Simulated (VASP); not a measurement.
# LiSiC (Cmcm) in VASP: further runs

One crystal, LiSiC, is run at these levels: PBE; tasks: single point, relaxation of cell and atoms.

All numbers are computed with VASP 6.6.1; they aren't measurements. Logs are shortened: lines on timing, memory, paths and dates and some standing lists are left out, and cuts for length are marked.

## 1. The cell of the first run

Symmetry: Cmcm, No. 63, orthorhombic system. Conventional cell: a = 3.530 Å, b = 9.139 Å, c = 5.048 Å, α = 90.00°, β = 90.00°, γ = 90.00°. Around Li (site symmetry m2m) lie 5 C at 2.58 to 2.69 Å and 4 Si at 2.81 Å. Around Si (site symmetry 2/m) lie 4 C at 2.35 Å and 2 Si at 2.52 Å. C (site symmetry m2m) has 4 Si at 2.35 Å and 5 Li at 2.58 to 2.69 Å as nearest neighbours.

The cell was built by a generator and needn't be a form met in nature.

## 2. Single point, PBE (species swapped into the HoAlSi type (Cmcm, No. 63))

INCAR

```
PREC = Accurate ; ENCUT = 520
EDIFF = 1E-6 ; ISMEAR = 0
SIGMA = 0.1 ; LREAL = F
LASPH = T ; NELM = 100
ALGO = Fast ; ISIF = 2
LWAVE = F ; LCHARG = T
GGA = PE ; LELF = T
LVHAR = T ; NBANDS = 20
```

KPOINTS

```
Automatic mesh
0
Gamma
  6 6 4
```

POSCAR

```
LiSiC
1.0
    1.7647918700     -4.5693697700      0.0000000000
    1.7647918700      4.5693697700      0.0000000000
    0.0000000000      0.0000000000      5.0476901300
Li Si C
2 2 2
Direct
    0.6946472700      0.3053527300      0.7500000000
    0.3053527300      0.6946472700      0.2500000000
    0.0000000000      0.0000000000      0.5000000000
    0.0000000000      0.0000000000      0.0000000000
    0.4004081500      0.5995918500      0.7500000000
    0.5995918500      0.4004081500      0.2500000000
```

Potentials or basis: VASP PAW PBE potentials, release 64 (Li_sv, Si, C).

Launch:

```
$ cat potpaw_PBE.64/Li_sv/POTCAR potpaw_PBE.64/Si/POTCAR potpaw_PBE.64/C/POTCAR > POTCAR
$ mpirun -np 1 vasp_std > vasp.out
```

OUTCAR:

```text
PREC = Accurate
   ENCUT = 520
   EDIFF = 1E-6
   ISMEAR = 0
   LREAL = F
   LASPH = T
   NELM = 100
   ISIF = 2
   GGA = PE

 ion  position               nearest neighbor table
   1  0.695  0.305  0.750-   3 2.81   4 2.81   3 2.81   4 2.81
   2  0.305  0.695  0.250-   3 2.81   4 2.81   3 2.81   4 2.81
   3  0.000  0.000  0.500-   6 2.35   5 2.35   6 2.35   5 2.35   4 2.52   4 2.52   1 2.81   2 2.81
                             2 2.81   1 2.81
   4  0.000  0.000  0.000-   6 2.35   5 2.35   6 2.35   5 2.35   3 2.52   3 2.52   1 2.81   2 2.81
                             2 2.81   1 2.81
   5  0.400  0.600  0.750-   3 2.35   4 2.35   3 2.35   4 2.35
   6  0.600  0.400  0.250-   3 2.35   4 2.35   3 2.35   4 2.35

  LATTYP: Found a base centered orthorhombic cell.
 ALAT       =     3.5295837400
 B/A-ratio  =     2.5891833749
 C/A-ratio  =     1.4301091862

  Lattice vectors:

 A1 = (   1.7647918700,  -4.5693697700,   0.0000000000)
 A2 = (   1.7647918700,   4.5693697700,   0.0000000000)
 A3 = (   0.0000000000,   0.0000000000,   5.0476901300)

Analysis of symmetry for initial positions (statically):
=====================================================================
 Subroutine PRICEL returns:
 Original cell was already a primitive cell.

 Routine SETGRP: Setting up the symmetry group for a
 base centered orthorhombic supercell.

 Subroutine GETGRP returns: Found  8 space group operations
 (whereof  4 operations were pure point group operations)
 out of a pool of  8 trial point group operations.

The static configuration has the point symmetry C_2h.
 The point group associated with its full space group is D_2h.

Analysis of symmetry for dynamics (positions and initial velocities):
=====================================================================
 Subroutine PRICEL returns:
 Original cell was already a primitive cell.

 Routine SETGRP: Setting up the symmetry group for a
 base centered orthorhombic supercell.

 Subroutine GETGRP returns: Found  8 space group operations
 (whereof  4 operations were pure point group operations)
 out of a pool of  8 trial point group operations.

The dynamic configuration has the point symmetry C_2h.
 The point group associated with its full space group is D_2h.

 Subroutine INISYM returns: Found  8 space group operations
 (whereof  4 operations are pure point group operations),
 and found     1 'primitive' translations

----------------------------------------------------------------------------------------

                                     Primitive cell

  volume of cell :      81.4090

  direct lattice vectors                    reciprocal lattice vectors
     1.764791870 -4.569369770  0.000000000     0.283319528 -0.109424281  0.000000000
     1.764791870  4.569369770  0.000000000     0.283319528  0.109424281  0.000000000
     0.000000000  0.000000000  5.047690130     0.000000000  0.000000000  0.198110418

  length of vectors
     4.898329352  4.898329352  5.047690130     0.303716362  0.303716362  0.198110418

  position of ions in fractional coordinates (direct lattice)
     0.694647270  0.305352730  0.750000000
     0.305352730  0.694647270  0.250000000
     0.000000000  0.000000000  0.500000000
     0.000000000  0.000000000  0.000000000
     0.400408150  0.599591850  0.750000000
     0.599591850  0.400408150  0.250000000

  ion indices of the primitive-cell ions
   primitive index   ion index
                 1           1
                 2           2
                 3           3
                 4           4
                 5           5
                 6           6

----------------------------------------------------------------------------------------

 KPOINTS: Automatic mesh

Automatic generation of k-mesh.
 Grid dimensions read from file:
 generate k-points for:    6    6    4

 Generating k-lattice:

  Cartesian coordinates                     Fractional coordinates (reciprocal lattice)
     0.047219921 -0.018237380  0.000000000     0.166666667  0.000000000  0.000000000
     0.047219921  0.018237380  0.000000000     0.000000000  0.166666667  0.000000000
     0.000000000  0.000000000  0.049527604     0.000000000  0.000000000  0.250000000

  Length of vectors
     0.050619394  0.050619394  0.049527604

  Shift w.r.t. Gamma in fractional coordinates (k-lattice)
     0.000000000  0.000000000  0.000000000

 Subroutine IBZKPT returns following result:
 ===========================================

 Found     39 irreducible k-points:

 Following reciprocal coordinates:
            Coordinates               Weight
  0.000000  0.000000  0.000000      1.000000
  0.166667  0.000000  0.000000      4.000000
  0.333333  0.000000  0.000000      4.000000
  0.500000  0.000000  0.000000      2.000000
  0.166667  0.166667  0.000000      2.000000
  0.333333  0.166667  0.000000      4.000000
[... 16 lines left out ...]
  0.333333  0.333333  0.250000      4.000000
  0.500000  0.333333  0.250000      8.000000
 [... further k-points ...]
   k-points           NKPTS =     39   k-points in BZ     NKDIM =     39   number of bands    NBANDS=     20
   number of dos      NEDOS =    301   number of ions     NIONS =      6
   total plane-waves  NPLWV =  51840
   dimension x,y,z NGX =    36 NGY =   36 NGZ =   40
   dimension x,y,z NGXF=    72 NGYF=   72 NGZF=   80
   ions per type =               2   2   2
   NGX,Y,Z   is equivalent  to a cutoff of  12.22, 12.22, 13.17 a.u.
   NGXF,Y,Z  is equivalent  to a cutoff of  24.44, 24.44, 26.35 a.u.
 SYSTEM =  unknown system
   PREC   = accura    normal or accurate (medium, high low for compatibility)
   ISTART =      0    job   : 0-new  1-cont  2-samecut
   ICHARG =      2    charge: 1-file 2-atom 10-const
   ISPIN  =      1    spin polarized calculation?
   LNONCOLLINEAR =      F non collinear calculations
   LSORBIT =      F    spin-orbit coupling
   LASPH  =      T    aspherical Exc in radial PAW
   ENCUT  =  520.0 eV  38.22 Ry    6.18 a.u.   9.11  9.11  9.39*2*pi/ulx,y,z
   NELM   =    100;   NELMIN=  2; NELMDL= -5     # of ELM steps
   EDIFF  = 0.1E-05   stopping-criterion for ELM
   LREAL  =      F    real-space projection
   EDIFFG = 0.1E-04   stopping-criterion for IOM
   NSW    =      0    number of steps for IOM
   IBRION =     -1    ionic relax: 0-MD 1-quasi-New 2-CG
   NFREE  =      0    steps in history (QN), initial steepest desc. (CG)
   ISIF   =      2    stress and relaxation
   ISYM   =      2    0-nonsym 1-usesym 2-fastsym
   POTIM  = 0.5000    time-step for ionic-motion
   TEBEG  =    0.0;   TEEND  =   0.0 temperature during run
   PSTRESS=    0.0 pullay stress
   NELECT =      22.0000    total number of electrons
   NUPDOWN=      -1.0000    fix difference up-down
   EMIN   =  10.00;   EMAX   =-10.00  energy-range for DOS
   EFERMI =   0.00;   METHOD = LEGACY
   ISMEAR =     0;   SIGMA  =   0.10  broadening in eV -4-tet -1-fermi 0-gaus
   EFERMI_NEDOS =   21; number of points for ismear=-14 and -15
   IALGO  =     68    algorithm
   IMIX   =      4    mixing-type and parameters
     AMIX     =   0.40;   BMIX     =  1.00
     AMIX_MAG =   1.60;   BMIX_MAG =  1.00
  volume/ion in A,a.u.               =      13.57        91.56
  Fermi-wavevector in a.u.,A,eV,Ry     =   1.058420  2.000125 15.241980  1.120254
  Thomas-Fermi vector in A             =   2.193729
   LORBIT       =      0    0 simple, 1 ext, 2 COOP (PROOUT), +10 PAW based schemes
   GGA     = PE    functional components
   LHFCALC =     F    Hartree Fock is set to
   AEXX    =    0.0000 exact exchange contribution
   IVDW    =     0    specifies the selected vdW correction
   LEPSILON=     F    determine dielectric tensor
   LRPA    =     F    only Hartree local field effects (RPA)
 non-spin polarized calculation
 RMM-DIIS sequential band-by-band and
 Gauss-broadening in eV      SIGMA  =   0.10
  energy-cutoff  :      520.00
  volume of cell :       81.41
 maximum number of plane-waves:      2226
   NGX = 19   NGY = 19   NGZ = 19

 number of electron      22.0000017 magnetization

 Free energy of the ion-electron system (eV)
  ---------------------------------------------------
  ext. energy  EPLUGINS =         0.00000000
  ---------------------------------------------------
  free energy    TOTEN  =       -27.68611890 eV

  energy without entropy =      -27.67164409  energy(sigma->0) =      -27.67888150

 E-fermi :   4.6049     XC(G=0):  -9.6532

 val. band max:        4.6004245506   @ k =   0.5000   0.1667   0.0000
 cond. band min:       4.6298110035   @ k =   0.3333   0.1667   0.2500
 fundamental gap:      0.0293864528
 Fermi energy:         4.6048614288

 k-point     1 :       0.0000    0.0000    0.0000
  band No.  band energies     occupation
      1     -41.3288      2.00000
      2     -41.3224      2.00000
      3      -8.3227      2.00000
      4      -5.2161      2.00000
      5      -2.0051      2.00000
      6       0.3903      2.00000
[... 12 lines left out ...]
     19      10.5197      0.00000
     20      10.6644      0.00000

 k-point     2 :       0.1667    0.0000    0.0000
  band No.  band energies     occupation
      1     -41.3280      2.00000
      2     -41.3226      2.00000
      3      -8.0248      2.00000
      4      -5.0170      2.00000
      5      -1.6738      2.00000
      6      -1.2167      2.00000
[... 12 lines left out ...]
     19      10.3935      0.00000
     20      11.3098      0.00000

 k-point     3 :       0.3333    0.0000    0.0000
  band No.  band energies     occupation
      1     -41.3263      2.00000
      2     -41.3231      2.00000
      3      -7.1437      2.00000
      4      -4.5035      2.00000
      5      -3.5605      2.00000
      6      -0.6940      2.00000
[... 12 lines left out ...]
     19      11.2056      0.00000
     20      12.1539      0.00000

 k-point     4 :       0.5000    0.0000    0.0000
  band No.  band energies     occupation
      1     -41.3244      2.00000
      2     -41.3243      2.00000
      3      -5.9975      2.00000
      4      -5.2638      2.00000
      5      -4.0833      2.00000
      6      -1.0196      2.00000
[... 12 lines left out ...]
     19      12.4058      0.00000
     20      12.7041      0.00000

 k-point     5 :       0.1667    0.1667    0.0000
  band No.  band energies     occupation
      1     -41.3263      2.00000
      2     -41.3231      2.00000
      3      -7.1909      2.00000
      4      -4.4579      2.00000
      5      -3.4944      2.00000
      6      -0.7769      2.00000
[... 12 lines left out ...]
     19      11.2244      0.00000
     20      12.5260      0.00000

 k-point     6 :       0.3333    0.1667    0.0000
  band No.  band energies     occupation
      1     -41.3244      2.00000
      2     -41.3243      2.00000
      3      -6.0082      2.00000
      4      -5.2319      2.00000
      5      -4.1158      2.00000
      6      -1.0169      2.00000
[... 12 lines left out ...]
     19      11.9373      0.00000
     20      13.2580      0.00000

 k-point     7 :       0.5000    0.1667    0.0000
  band No.  band energies     occupation
      1     -41.3262      2.00000
      2     -41.3231      2.00000
      3      -7.0410      2.00000
      4      -4.5973      2.00000
      5      -3.7065      2.00000
      6      -0.5063      2.00000
[... 12 lines left out ...]
     19      12.0242      0.00000
     20      12.1906      0.00000
[... 277 lines left out ...]
 k-point    20 :       0.5000    0.1667    0.2500
  band No.  band energies     occupation
      1     -41.3258      2.00000
      2     -41.3236      2.00000
      3      -6.7730      2.00000
      4      -5.0814      2.00000
      5      -3.4521      2.00000
      6      -1.6493      2.00000
[... 12 lines left out ...]
     19      11.4182      0.00000
     20      12.3394      0.00000

 k-point    21 :      -0.3333    0.1667    0.2500
  band No.  band energies     occupation
      1     -41.3272      2.00000
      2     -41.3234      2.00000
      3      -7.6634      2.00000
      4      -5.7591      2.00000
      5      -1.5689      2.00000
      6      -1.2732      2.00000
[... 12 lines left out ...]
     19      11.3968      0.00000
     20      11.6289      0.00000

 k-point    22 :      -0.1667    0.1667    0.2500
  band No.  band energies     occupation
      1     -41.3278      2.00000
      2     -41.3234      2.00000
      3      -7.9928      2.00000
      4      -6.0055      2.00000
      5      -1.6030      2.00000
      6      -0.0913      2.00000
[... 12 lines left out ...]
     19      10.8743      0.00000
     20      12.0553      0.00000

 k-point    23 :       0.3333    0.3333    0.2500
  band No.  band energies     occupation
      1     -41.3257      2.00000
      2     -41.3236      2.00000
      3      -6.7192      2.00000
      4      -5.0860      2.00000
      5      -3.5288      2.00000
      6      -1.7125      2.00000
[... 12 lines left out ...]
     19      11.7886      0.00000
     20      12.0309      0.00000

 k-point    24 :       0.5000    0.3333    0.2500
  band No.  band energies     occupation
      1     -41.3271      2.00000
      2     -41.3234      2.00000
      3      -7.5800      2.00000
      4      -5.7693      2.00000
      5      -1.7723      2.00000
      6      -1.4955      2.00000
[... 12 lines left out ...]
     19      11.4834      0.00000
     20      11.6363      0.00000

 [... further k-points ...]

------------------------ aborting loop because EDIFF is reached ----------------------------------------

  FORCE on cell =-STRESS in cart. coord.  units (eV):
  Direction    XX          YY          ZZ          XY          YZ          ZX
  --------------------------------------------------------------------------------------
  -------------------------------------------------------------------------------------
  Total      -17.3894173     -3.6468098     -5.6640853      0.0000000      0.0000000      0.0000000
  in kB     -342.2339833    -71.7713662   -111.4725379      0.0000000      0.0000000      0.0000000
  external PRESSURE =    -175.1592958 kB  Pullay stress =       0.0000000 kB

 VOLUME and BASIS-vectors are now :
 -----------------------------------------------------------------------------
  energy-cutoff  :      520.00
  volume of cell :       81.41
      direct lattice vectors                 reciprocal lattice vectors
     1.764791870 -4.569369770  0.000000000     0.283319528 -0.109424281  0.000000000
     1.764791870  4.569369770  0.000000000     0.283319528  0.109424281  0.000000000
     0.000000000  0.000000000  5.047690130     0.000000000  0.000000000  0.198110418

 POSITION                                       TOTAL-FORCE (eV/Angst)
 -----------------------------------------------------------------------------------
      1.76479     -1.77883      3.78577         0.000000     -0.280233      0.000000
      1.76479      1.77883      1.26192         0.000000      0.280233      0.000000
      0.00000      0.00000      2.52385         0.000000      0.000000     -0.000000
      0.00000      0.00000      0.00000        -0.000000      0.000000     -0.000000
      1.76479      0.91014      3.78577         0.000000     -0.885112     -0.000000
      1.76479     -0.91014      1.26192         0.000000      0.885112     -0.000000
 -----------------------------------------------------------------------------------
    total drift:                                0.000000     -0.000000      0.000000

  FREE ENERGIE OF THE ION-ELECTRON SYSTEM (eV)
  ---------------------------------------------------
  free  energy   TOTEN  =       -27.6861189040 eV

  energy  without entropy=      -27.6716440887  energy(sigma->0) =      -27.67888150
```

It took 85 s on 1 thread of Intel Xeon 6975P-C (Granite Rapids), shared host; peak memory 0.24 GiB.

Results:

```yaml
Free_energy: -27.6861 eV
Largest_force: 0.885 eV/Å
Band_gap_on_the_k_mesh: none (metal or under the smearing width)
```

Forces on the atoms (eV/Å):
```
Li   0.000 -0.280  0.000
Li   0.000  0.280  0.000
Si   0.000  0.000  0.000
Si   0.000  0.000  0.000
C    0.000 -0.885  0.000
C    0.000  0.885  0.000
```

Caveat: the cutoff is under 1.25 times the usual one of these potentials, so pressure, stress and relaxed cells hold a basis-set (Pulay) error.

(Continued in part 2 of 2.)
